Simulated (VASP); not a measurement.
Here is the system:

```yaml
crystal:
  lattice:
    - [3.51805, 0.00000, 0.00000]
    - [-1.75903, 3.04672, 0.00000]
    - [0.00000, 0.00000, 5.44608]
  atoms:
    - { symbol: Lu, position: [0.33342, 0.66561, 0.25156] }
    - { symbol: Lu, position: [0.66658, 0.33439, 0.74844] }
```

Computed with PBE GGA, VASP's PBE PAW potentials (set 64) (plane waves; VASP 6.6.1). Settings: 300 eV cut-off, 7×7×4 Γ-centred mesh, Fermi-Dirac smearing of 0.10 eV, potentials Lu_3.

At this cut-off the stress carries a Pulay error, which pulls relaxed volumes low.

### Question
Give the force on each atom (eV/Å).

### Answer

```tsv
atom	Fx	Fy	Fz
Lu1	-0.008	0.011	-0.080
Lu2	0.008	-0.011	0.080
```

### Question
Give the stress tensor in GPa (positive for a compressed cell).

### Answer

```
 0.26  -0.02   0.00
-0.02   0.20   0.00
 0.00   0.00   0.74
```
The pressure is its mean diagonal, 0.40 GPa.

The structure comes from a computed database's Lu entry; how it stands against other phases isn't given here. The cell was not relaxed at this level, atoms are displaced from their ideal sites.
